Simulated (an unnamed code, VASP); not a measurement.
# SnTe: VASP beside the unnamed code

Wanted: the spread between two codes on one cell, functional and k mesh. Of the first pair: The structure shown is the start of the unnamed-code relaxation below; VASP solves that cell, so the two are compared at the walk's first step.

Main program and level: unnamed code; plane waves, with VASP 6.6.1 beside it; PBE.

## Step 1: The starting structure

The cell holds 4 atoms: 2 Sn and 2 Te. Cell: a = 5.055 Å, b = 4.213 Å, c = 32.800 Å, α = 90.0°, β = 90.0°, γ = 90.0°. Vacuum lies along c.

## Step 2: unnamed code: relaxation, PBE

The unnamed code runs on its default PAW (the set named soft_2) files.

The two programs are compared at the cell with which this relaxation starts, whose forces are those of its first step.

input.yaml

```yaml
crystal:
  lattice:
    - [5.05514142, 0.0, 0.0]
    - [0.0, 4.21261785, 0.0]
    - [0.0, 0.0, 32.8]
  atoms:
    - { symbol: Sn, position: [0.1, 0.0, 0.542811157] }
    - { symbol: Te, position: [0.5, 0.5, 0.5359613719] }
    - { symbol: Sn, position: [0.6, 0.5, 0.457188843] }
    - { symbol: Te, position: [0.0, 0.0, 0.4640386281] }
  periodic: [true, true, false]
kpoints:
  mp_grid: { grid: [4, 6, 1] }
hamiltonian:
  xc: pbe
scf:
  occupations: { method: fermi_dirac, width: 0.02 }
relax:
  f_tol: 0.01
  max_steps: 100
  cell: {}
```

Command:

```sh
dft run input.yaml --threads 3 --pin off --max-ram 92160MiB --backend cuda --events-out ev --progress --plain --runs-dir out --devices 1 --max-vram 13GiB
```

Numbers of over 12 decimals in the logs are rounded to 6 here.

The log of the run:

```text
GPUs: using 1 of 1 available (devices: 1).
Engine: dft, x86_64-unknown-linux-gnu
Pseudopotentials: kind: paw
Pseudopotential: Sn, paw, valence charge 14, recommended cutoff 420 eV (normal), Sn.paw
Pseudopotential: Te, paw, valence charge 16, recommended cutoff 420 eV (normal), Te.paw
Functional definition: PBE
  parameter kappa = 0.804
  parameter beta = 0.066725
  exchange = pbe_x(kappa = kappa, mu = beta*pi^2/3)
  correlation = pbe_c(beta = beta)
device memory: the entry about to start is reckoned to put 4.8 GiB on a device that reports 55.5 GiB free (of which the cap on the GPU budget leaves the run 13.0 GiB)
GPU FFT provider: cuFFT
GPU libraries: cuBLAS 13.8.2, cuFFT 12.4.0, cuSOLVER 12.3.4
Crystal: 4 atoms, lattice volume = 698.488 Å³
Basis set: ecut = 420 eV, 13563 PW (Γ), exchange–correlation on 72×60×450 points (8 copies of the dense FFT grid, shifted against one another)
Bands: 36, of which v1, the nominal top of the filled ones, is band 30 counted from 1 (29 counted from 0)
Symmetry: 4 space group operations
Space group: Pmn21 (ITA 31), of the structure as read, at distance tolerance 8.9e-5 Å
k-points: 12 of 24 (time reversal used)
Non-local potential: Sn, projectors of the file, l = 0: 2, l = 1: 2, l = 2: 2, l = 3: 2
Non-local potential: Te, projectors of the file, l = 0: 2, l = 1: 2, l = 2: 2, l = 3: 2
PAW form: soft (Blöchl's): semilocal exchange-correlation on the pseudo side does not see the compensation charge
PAW one-centre angular grid: Sn, 590 points (default); XC on 64 Gauss nodes
PAW one-centre angular grid: Te, 590 points (default); XC on 64 Gauss nodes
Initial density: superposition of atomic densities (neutral atoms: chi_scale 0, normalization atom), corrected by the library's trained network
Initial wavefunctions: pseudopotential atomic-orbital guess
GPU buffer pool allocated for 243000 grid points (all kernels)
GPU transforms: local potential and band sums: pruned to the plane-wave sphere, on 36×30×225
Functional: x = pbe(κ = 0.804, μ = 0.219515), c = pbe(β = 0.066725)
SCF iter   1: F=—  HF=-26008.465519 eV  |F-HF|=—  |Δ(HF+E_count)|=         —  Δρ=8.54e-4  dr2=9.78e-3  ethr=1.77e-3  ⟨swp⟩=17.1  Hψ=2954  notcnv=0
preconditioner: auto → Resta (q_TF=auto, 1.812 Å⁻¹)  ε∞=1.6  [insulator: Δε(μ)=0.920 eV  Ē_g=7.954 eV  σ=0.020 eV  W_gap=1.00  n_scr=66 (ndim 8)  ℏωp=6.3 eV  f_vac=0.783  D(μ)=0.00/eV (n_scr^D=0)  ε∞_Penn≈1.6  vacuum switching on, ρ_ref=4.6e-3 e/Å³]
SCF iter   2: F=—  HF=-26008.464517 eV  |F-HF|=—  |Δ(HF+E_count)|=   1.00e-3  Δρ=3.68e-4  dr2=1.37e-3  ethr=1.63e-5  ⟨swp⟩=4.4  Hψ=1217  notcnv=0  defer=23
SCF iter   3: F=—  HF=-26008.464951 eV  |F-HF|=—  |Δ(HF+E_count)|=   4.34e-4  Δρ=1.64e-4  dr2=2.18e-4  ethr=2.28e-6  ⟨swp⟩=3.2  Hψ=866  notcnv=0  defer=23
SCF iter   4: F=—  HF=-26008.465414 eV  |F-HF|=—  |Δ(HF+E_count)|=   4.63e-4  Δρ=5.68e-5  dr2=2.82e-5  ethr=3.63e-7  ⟨swp⟩=3.2  Hψ=775  notcnv=0  defer=23
SCF iter   5: F=—  HF=-26008.465664 eV  |F-HF|=—  |Δ(HF+E_count)|=   2.49e-4  Δρ=1.55e-5  dr2=2.22e-6  ethr=4.69e-8  ⟨swp⟩=3.5  Hψ=759  notcnv=0  defer=23
SCF iter   6: F=-26008.465667 eV  HF=-26008.465667 eV  |F-HF|=7.78e-8  |Δ(HF+E_count)|=   3.01e-6  Δρ=3.10e-6  dr2=7.45e-8  ethr=1.67e-10  ⟨swp⟩=5.8  Hψ=2448  notcnv=0
SCF 1 converged in 6 iterations: F = -26008.465667 eV  dr2 = 7.45e-8
  greatest PAW one-centre occupation: 0.998 electrons in one spin orbital (limit 2), on the Te atom at site 3 (counted from 0), in its partial waves of l = 2
relax step   1: F+E_penalty+E_count = -26008.46566694 eV  Δ(F+E_penalty+E_count) = +0.000e0 eV  max|allowed force component| = 2.347e0 eV/Å  Δτ_max = 0.0000 Å  P = +2.310 N/m  Ω = 698.488 Å³  fix = [c, alpha, beta]  reactions: c +0.000 N/m  (6 SCF iters, dr2 threshold 1.00e-7 eV, accepted)
[...]
relax step   9: F+E_penalty+E_count = -26009.27016430 eV  Δ(F+E_penalty+E_count) = -2.406e-3 eV  max|allowed force component| = 2.609e-3 eV/Å  Δτ_max = 0.0129 Å  P = -0.013 N/m  Ω = 682.199 Å³  energy of the carried Pulay correction = +5.868e-4 eV  fix = [c, alpha, beta]  reactions: c +0.000 N/m  (9 SCF iters, accepted)
[...]
relax step  10: F+E_penalty+E_count = -26009.27034228 eV  Δ(F+E_penalty+E_count) = -1.780e-4 eV  max|allowed force component| = 2.680e-3 eV/Å  Δτ_max = 0.0000 Å  P = -0.018 N/m  Ω = 682.199 Å³  fix = [c, alpha, beta]  reactions: c +0.000 N/m  stress off target by 2.24e-2 N/m on what of the cell is left free  SCF on the basis re-selected at this cell (its energy is not comparable with the rows above)  (7 SCF iters)
basis re-selected at this cell: Δ(F+E_penalty+E_count) = -1.780e-4 eV, ΔP = -0.005 N/m vs the last step (what re-selecting the basis moved, of the pressure what is left beyond the Pulay correction that the steps carried, after the strain that the cell walked since its last selection, with what the two solves' SCF thresholds leave and, on support functions, any second-order correction that the steps lacked; it is no measure of the basis error at this ecutwfc). The dense FFT grid was sized anew with the basis: this SCF ran on 32×32×225 points, the steps before it on 36×30×225, so part of this shift can come from that change (see relax.cell in the input reference). [rest of the remark cut]
SCF converged after 7 iterations
Free energy (F): -26009.270342 eV
Harris-Foulkes:  -26009.270342 eV  (|F-HF|=9.42e-10)
Internal energy: -26009.270342 eV  (E = F + TS)
E sigma→0 (E₀):  -26009.270342 eV
Fermi energy:    -3.731279 eV
--- Per-component energies (eV) ---
  E_band       = -1508.828544
  E_kinetic    = 729.671598
  E_local      = -104969.587181  (includes V_loc(G=0)·N_el)
  E_nonlocal   = -686.127622
  E_hartree    = 52638.723674
  E_xc         = -1013.659249
  E_vxc        = -399.362624  (∫ρ·V_xc dr)
  E_paw        = -17591.341364  (= ΣΔE_a)
  E_vpaw       = -1460.870121  (= ΣTr[D̂ρ^β])
  E_aug_tail   = -0.000381  (compensation charges beyond the density's cutoff)
  E_ewald      = 44883.050183
  E_smearing   = -0.000000  (= −TS)
  E_closure    = -0.000000  (closes the sum)
  Σ components = -26009.270342   (vs F -26009.270342, Δ=0.00e0)
--- Forces (eV/Å), atoms counted from 1 ---
  atom   1  Sn     0.00049171     0.00000000    -0.00267966
  atom   2  Te    -0.00049171     0.00000000     0.00091579
  atom   3  Sn     0.00049171     0.00000000     0.00267966
  atom   4  Te    -0.00049171     0.00000000    -0.00091579
  max |Σ_I F_I| component: 1.05e-8 eV/Å
--- 2D stress c σ (N/m, compression-positive) ---
       -0.013643      -0.000000      -0.000000
       -0.000000      -0.022365      -0.000000
        0.000000       0.000000       0.000000
  P = ½ c Tr σ = -0.0180 N/m
--- Band table (eV; the first three rows and the last of 12) ---
  k-point 0: bands = [... 26 lower, -7.1179, -5.9941, -5.9801, -5.2018, -2.7504, -1.2024 (-1.2024°), -0.5593 (-0.5595°), -0.5504 (-0.5512°), ... 2 higher]
  k-point 1: bands = [... 26 lower, -6.7373, -5.8162, -5.3744, -5.2764, -2.8162, -1.5388 (-1.5388°), -1.4931 (-1.4931°), -0.8320 (-0.8320°), ... 2 higher]
  k-point 2: bands = [... 26 lower, -6.2011, -5.4545, -5.3755, -4.3858, -3.0088, -2.8360, -2.7129, -2.0041, ... 2 higher]
  k-point 11: bands = [... 26 lower, -7.4996, -7.4996, -6.0666, -6.0666, -1.3989, -1.3989, -0.6977, -0.6977, ... 2 higher]
  ° read free of the cell's end (the report's vacuum.weakly_bound_levels)
--- Relaxed structure (9 steps of the walk, 8 accepted, 1 SCFs on fresh bases) ---
  F+E_penalty+E_count = -26009.27034228 eV   max|allowed force component| = 2.680e-3 eV/Å   (the final SCF, on the basis selected at the relaxed cell)
  cell:  # Å, volume = 682.1986 Å³
    - [4.559449, 0.0, 0.0]
    - [0.0, 4.561678, 0.0]
    - [0.0, 0.0, 32.8]
  atoms:
    - { symbol: Sn, position: [0.055314, 0, 0.540669] }
    - { symbol: Te, position: [0.544686, 0.5, 0.548133] }
    - { symbol: Sn, position: [0.555314, 0.5, 0.459331] }
    - { symbol: Te, position: [0.044686, 0, 0.451867] }
```

Elapsed: 37 s, on 1 × NVIDIA H100 80GB HBM3 (shared by up to 6 runs) with 3 threads of AMD EPYC 7R13 (Zen 3), shared host; peak memory 1.2 GiB.

## Step 3: VASP: single point, PBE, start cell, pair 1

The same cell, functional, mesh and smearing now go to VASP, with its own data sets.

Lines of VASP's logs that name or quote its potential files are left out.

INCAR

```
SYSTEM = SnTe
PREC = Accurate
ENCUT = 400
EDIFF = 1E-06
NELM = 120
ISMEAR = -1
SIGMA = 0.02
LREAL = .FALSE.
ALGO = Normal
GGA = PE
NBANDS = 26
LORBIT = 11
LWAVE = .FALSE.
LCHARG = .FALSE.
ISIF = 2
LDIPOL = .TRUE.
IDIPOL = 3
DIPOL = 0.5 0.5 0.5
LVHAR = .TRUE.
LASPH = .TRUE.
GGA_COMPAT = .FALSE.
EFERMI = MIDGAP
NELMDL = -8
KPAR = 2
```

POSCAR

```
SnTe
1.0
    5.0551410000      0.0000000000      0.0000000000
    0.0000000000      4.2126180000      0.0000000000
    0.0000000000      0.0000000000     32.8000000000
Sn Te
2 2
Direct
    0.0999999802      0.0000000000      0.5428111585
    0.6000000791      0.5000000000      0.4571888415
    0.5000000989      0.5000000000      0.5359613720
    0.0000000000      0.0000000000      0.4640386280
```

KPOINTS

```
Automatic mesh
0
Gamma
4 6 1
0 0 0
```

PAW data sets: Sn_d and Te (PBE family, release 64).

Command:

```sh
mpirun -np 2 vasp_std
```

The log of the run:

```text
[banner, memory and clock lines left out]
running    2 mpi-ranks, on    1 nodes
 distrk:  each k-point on    1 cores,    2 groups
 distr:  one band on    1 cores,    1 groups

 POSCAR found type information on POSCAR SnTe
 POSCAR found :  2 types and       4 ions
 LDA part: xc-table for (Slater+PW92), standard interpolation
 POSCAR, INCAR and KPOINTS ok, starting setup
 FFT: planning ... GRIDC
 FFT: planning ... GRID_SOFT
 FFT: planning ... GRID
 WAVECAR not read
 entering main loop
       N       E                     dE             d eps       ncg     rms          rms(c)
DAV:   1     0.230166477959E+03    0.23017E+03   -0.14731E+04   856   0.926E+02
DAV:   2     0.861601295065E+01   -0.22155E+03   -0.21961E+03   766   0.236E+02
DAV:   3    -0.134695091417E+02   -0.22086E+02   -0.22008E+02   788   0.886E+01
DAV:   4    -0.142168269859E+02   -0.74732E+00   -0.74663E+00   828   0.195E+01
DAV:   5    -0.142345821891E+02   -0.17755E-01   -0.17754E-01   874   0.300E+00
DAV:   6    -0.142353662900E+02   -0.78410E-03   -0.78410E-03   934   0.551E-01
DAV:   7    -0.142353854337E+02   -0.19144E-04   -0.19144E-04   954   0.770E-02
DAV:   8    -0.142353861613E+02   -0.72768E-06   -0.72759E-06   766   0.129E-02    0.805E+00
DAV:   9    -0.141064610286E+02    0.12893E+00   -0.22763E-01   740   0.270E+00    0.531E+00
DAV:  10    -0.140846274778E+02    0.21834E-01   -0.24258E-01   810   0.274E+00    0.970E-01
DAV:  11    -0.140771986315E+02    0.74288E-02   -0.31107E-02   674   0.132E+00    0.787E-01
DAV:  12    -0.140764697830E+02    0.72885E-03   -0.27977E-03   740   0.300E-01    0.420E-01
DAV:  13    -0.140748643351E+02    0.16054E-02   -0.27062E-03   820   0.289E-01    0.815E-02
DAV:  14    -0.140746607970E+02    0.20354E-03   -0.57670E-04   848   0.964E-02    0.172E-01
[...]
DAV:  19    -0.140752813871E+02   -0.19195E-03   -0.11725E-05   626   0.123E-02    0.545E-03
DAV:  20    -0.140753649428E+02   -0.83556E-04   -0.21301E-06   584   0.692E-03    0.493E-03
DAV:  21    -0.140754321607E+02   -0.67218E-04   -0.13013E-06   528   0.356E-03    0.560E-03
DAV:  22    -0.140754502299E+02   -0.18069E-04   -0.37217E-07   522   0.305E-03    0.112E-03
DAV:  23    -0.140754592961E+02   -0.90662E-05   -0.18642E-07   442   0.156E-03    0.833E-04
DAV:  24    -0.140754628101E+02   -0.35140E-05   -0.75109E-08   464   0.859E-04    0.257E-04
DAV:  25    -0.140754640690E+02   -0.12588E-05   -0.19130E-08   444   0.521E-04    0.124E-04
DAV:  26    -0.140754649520E+02   -0.88302E-06   -0.19139E-08   444   0.436E-04
   1 F= -.14075465E+02 E0= -.14075465E+02  d E =-.202006E-10
```

(Continued in part 2 of 2.)

[Lines on the potential files, build, host, timing and source positions are cut from VASP's logs without a mark.]

[Logs are printed without paths, hosts, clocks, repeated set-up lines and the standing remarks that a program may print on its own settings, such as how far it seeks lower states.]

[Hosts, paths, dates, database ids (printed as entryN), source tags and the programs' standing remarks are cut or masked in the printed files.]

[VASP runs that did not converge can be left out without a line of their own.]
